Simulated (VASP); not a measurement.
Consider the following.

```
Ru
1.0
    2.72215     0.00000     0.00000
   -1.36107     2.35745     0.00000
    0.00000     0.00000    32.19264
Ru
8
Cartesian
  1.36107   0.78582  10.73422
  0.00000   1.57163   8.58938
  1.36107   0.78582  15.02389
  0.00000   1.57163  12.87905
  1.36107   0.78582  19.31359
  0.00000   1.57163  17.16875
  1.36107   0.78582  23.60326
  0.00000   1.57163  21.45842
```

Computed with PBE GGA, VASP's PBE PAW potentials (set 64) (plane waves; VASP). Run with PREC = Normal, EDIFF = 1E-5, 400 eV cut-off, 12×12×1 Γ-centred mesh, first-order Methfessel-Paxton smearing of 0.10 eV, potentials Ru_pv.

Problem. The ions are relaxed. Predict the relaxed structure.

Solution. 
```
Ru
1.0
    2.72215     0.00000     0.00000
   -1.36107     2.35745     0.00000
    0.00000     0.00000    32.19264
Ru
8
Direct
  0.66667   0.33333   0.33261
  0.33333   0.66667   0.26821
  0.66667   0.33333   0.46665
  0.33333   0.66667   0.39940
  0.66667   0.33333   0.60060
  0.33333   0.66667   0.53335
  0.66667   0.33333   0.73179
  0.33333   0.66667   0.66739
```

Problem. How much energy does the relaxation gain?

Solution. The energy (σ→0) changes by -6.6 meV/atom, in 7 ionic steps.

```
step  E(σ→0) (eV)  max force (eV/Å)  pressure (GPa)  volume (Å³)
----  -----------  ----------------  --------------  -----------
1        -71.7047             0.693           -3.35       206.59
2        -71.7539             0.172           -2.70       206.59
3        -71.7545             0.169           -2.59       206.59
4        -71.7572             0.042           -2.50       206.59
5        -71.7574             0.043           -2.46       206.59
6        -71.7574             0.044           -2.47       206.59
7        -71.7576             0.019           -2.43       206.59
```

The cell is a thin slab with vacuum, built from Ru (hcp): (001) face.
